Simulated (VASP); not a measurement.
Computed with PBEsol GGA, VASP's PBE PAW potentials (set 64) (plane waves; VASP 6.6.1).

Gaps are without spin-orbit coupling.

Q: Order these relaxed crystals by band gap, smallest first: GaSe, R3m (160); HgO, P3_221 (154); BaAlGeH, P3m1 (156); BaF2, Fm-3m (225).

A: BaAlGeH, P3m1 (156) (0.65 eV), GaSe, R3m (160) (1.06 eV), HgO, P3_221 (154) (1.23 eV), BaF2, Fm-3m (225) (6.67 eV)
